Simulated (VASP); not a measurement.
K₂Se in VASP 6.6.1, single-point calculation

INCAR

```
SIGMA = 0.02
LASPH = .TRUE.
LCHARG = .FALSE.
ISIF = 2
LREAL = .FALSE.
ENCUT = 520
PREC = Accurate
METAGGA = MS2
NELM = 120
EDIFF = 1E-7
IBRION = -1
ISMEAR = -1
NSW = 0
LWAVE = .FALSE.
NBANDS = 19
```

KPOINTS

```
KPOINTS created by Atomic Simulation Environment
0
Gamma
6 6 6
0 0 0
```

POSCAR

```
Se K
 1.0000000000000000
     0.0384049854000000    3.8789035205000002    3.8789035205000002
     3.8789035205000002    0.0384049854000000    3.8789035205000002
     3.8789035205000002    3.8789035205000002    0.0384049854000000
 Se  K
   1   2
Cartesian
  0.0000000000000000  0.0000000000000000 -0.0000000000000000
  1.9425437919373709  1.9425437919373709  1.9425437919373705
  5.8536682344626279  5.8536682344626279  5.8536682344626270
```

The recommended PBE PAW datasets give the neutral cell 24 valence electrons.

Command

```
mpirun -np 1 vasp_std
```

OSZICAR

```
N       E                     dE             d eps       ncg     rms          rms(c)
DAV:   1     0.119153555437E+03    0.11915E+03   -0.10119E+04  1216   0.101E+03
DAV:   2    -0.166912159363E+02   -0.13584E+03   -0.13177E+03  1347   0.288E+02
DAV:   3    -0.316347316641E+02   -0.14944E+02   -0.14802E+02  2401   0.658E+01
DAV:   4    -0.325171216301E+02   -0.88239E+00   -0.87771E+00  1813   0.160E+01
DAV:   5    -0.325555157108E+02   -0.38394E-01   -0.38378E-01  1681   0.228E+00    0.873E+00
DAV:   6    -0.214128629645E+02    0.11143E+02   -0.46857E+01  1635   0.340E+01    0.545E+00
DAV:   7    -0.204339186996E+02    0.97894E+00   -0.19299E+00  1516   0.123E+01    0.368E+00
DAV:   8    -0.204996024952E+02   -0.65684E-01   -0.43324E-01  1619   0.539E+00    0.210E+00
DAV:   9    -0.205941827855E+02   -0.94580E-01   -0.22578E-01  2058   0.375E+00    0.150E+00
DAV:  10    -0.206428516875E+02   -0.48669E-01   -0.83390E-02  2043   0.261E+00    0.529E-01
DAV:  11    -0.206429629848E+02   -0.11130E-03   -0.22426E-03  2148   0.338E-01    0.415E-01
DAV:  12    -0.206481427383E+02   -0.51798E-02   -0.15053E-02  1608   0.116E+00    0.391E-01
DAV:  13    -0.206481489763E+02   -0.62380E-05   -0.72590E-04  2173   0.210E-01    0.162E-01
DAV:  14    -0.206483400313E+02   -0.19106E-03   -0.62185E-04  1789   0.249E-01    0.602E-02
DAV:  15    -0.206483532643E+02   -0.13233E-04   -0.60270E-05  1550   0.900E-02    0.229E-02
DAV:  16    -0.206483713898E+02   -0.18125E-04   -0.22828E-05  2246   0.440E-02    0.139E-02
DAV:  17    -0.206483793562E+02   -0.79665E-05   -0.10665E-05  1689   0.301E-02    0.108E-02
DAV:  18    -0.206483724284E+02    0.69279E-05   -0.10862E-06  1567   0.883E-03    0.141E-03
DAV:  19    -0.206483713968E+02    0.10316E-05   -0.74442E-08  1015   0.213E-03    0.424E-04
DAV:  20    -0.206483713311E+02    0.65677E-07   -0.51552E-09   878   0.704E-04
   1 F= -.20648371E+02 E0= -.20648371E+02  d E =-.279010E-12
```

From OUTCAR

```
k-points           NKPTS =     32   k-points in BZ     NKDIM =     32   number of bands    NBANDS=     19

   NELECT =      24.0000    total number of electrons

   dimension x,y,z NGX =    42 NGY =   42 NGZ =   42
   dimension x,y,z NGXF=    84 NGYF=   84 NGZF=   84

  energy-cutoff  :      520.00
  volume of cell :      114.99
      direct lattice vectors                 reciprocal lattice vectors
     0.038404985  3.878903521  3.878903521    -0.130832768  0.129550094  0.129550094
     3.878903521  0.038404985  3.878903521     0.129550094 -0.130832768  0.129550094
     3.878903521  3.878903521  0.038404985     0.129550094  0.129550094 -0.130832768

 k-points in reciprocal lattice and weights: KPOINTS created by Atomic Simulation Env
   0.00000000  0.00000000  0.00000000       0.005
   0.16666667 -0.00000000 -0.00000000       0.028
   0.33333333 -0.00000000 -0.00000000       0.028
   0.50000000 -0.00000000 -0.00000000       0.014
   0.16666667  0.16666667 -0.00000000       0.028
   0.33333333  0.16666667 -0.00000000       0.056
   0.50000000  0.16666667 -0.00000000       0.056
  -0.33333333  0.16666667 -0.00000000       0.056
   ...

 E-fermi :  -0.3328

 k-point     1 :       0.0000    0.0000    0.0000
  band No.  band energies     occupation
      1     -31.7006      2.00000
      2     -31.6551      2.00000
      3     -14.1679      2.00000
      4     -14.1628      2.00000
      5     -14.1628      2.00000
      6     -14.0032      2.00000
      7     -14.0032      2.00000
      8     -14.0010      2.00000
      9     -11.1438      2.00000
     10      -1.0226      2.00000
     11      -0.9973      2.00000
     12      -0.9973      2.00000
     13       1.6114      0.00000
     14       4.9471      0.00000
     15       4.9471      0.00000
     16       6.8223      0.00000
     17       6.8788      0.00000
     18       6.8788      0.00000
     19       7.2178      0.00000

 k-point     2 :       0.1667   -0.0000   -0.0000
  band No.  band energies     occupation
      1     -31.6974      2.00000
      2     -31.6581      2.00000
      3     -14.1597      2.00000
      4     -14.1570      2.00000
      5     -14.1533      2.00000
      6     -14.0330      2.00000
      7     -14.0151      2.00000
      8     -14.0134      2.00000
      9     -11.1031      2.00000
     10      -1.1928      2.00000
     11      -0.9967      2.00000
     12      -0.9767      2.00000
     13       2.1395      0.00000
     14       4.9126      0.00000
     15       4.9411      0.00000
     16       6.2244      0.00000
     17       6.9128      0.00000
     18       7.0545      0.00000
     19       7.1294      0.00000

 k-point     3 :       0.3333   -0.0000   -0.0000
  band No.  band energies     occupation
      1     -31.6889      2.00000
      2     -31.6661      2.00000
      3     -14.1576      2.00000
      4     -14.1297      2.00000
      5     -14.1267      2.00000
      6     -14.0837      2.00000
      7     -14.0468      2.00000
      8     -14.0459      2.00000
      9     -11.0252      2.00000
     10      -1.4333      2.00000
     11      -0.9511      2.00000
     12      -0.9357      2.00000
     13       3.1245      0.00000
     14       4.9273      0.00000
     15       5.0062      0.00000
     16       5.0619      0.00000
     17       6.8567      0.00000
     18       6.9584      0.00000
     19       7.0430      0.00000

 ...

  Total       -0.1653823     -0.1653823     -0.1653823     -0.0577403     -0.0577403     -0.0577403
  in kB       -2.3043092     -2.3043092     -2.3043092     -0.8045090     -0.8045090     -0.8045090
  external PRESSURE =      -2.3043092 kB  Pullay stress =       0.0000000 kB

 POSITION                                       TOTAL-FORCE (eV/Angst)
 -----------------------------------------------------------------------------------
      0.00000      0.00000      0.00000        -0.000000      0.000000     -0.000000
      1.94254      1.94254      1.94254         0.000483      0.000483      0.000483
      5.85367      5.85367      5.85367        -0.000483     -0.000483     -0.000483
 -----------------------------------------------------------------------------------
    total drift:                                0.000000      0.000000     -0.000000

  FREE ENERGIE OF THE ION-ELECTRON SYSTEM (eV)
  ---------------------------------------------------
  free  energy   TOTEN  =       -20.6483713311 eV

  energy  without entropy=      -20.6483713311  energy(sigma->0) =      -20.64837133
```

It converged. Results: gap between bands v and c on the k mesh 2.50 eV; least direct gap on the k mesh 2.61 eV; pressure -0.2 GPa. Band v is the last that the valence electrons fill when counted band by band, and c is the next.

On sound settings PBE gives a gap of 2.10 eV on its mesh and a pressure of 0.2 GPa for the intended cell.

The run took about 5.9 min on one core of a shared host (Intel Xeon Platinum 8488C) and held 0.31 GiB at most.
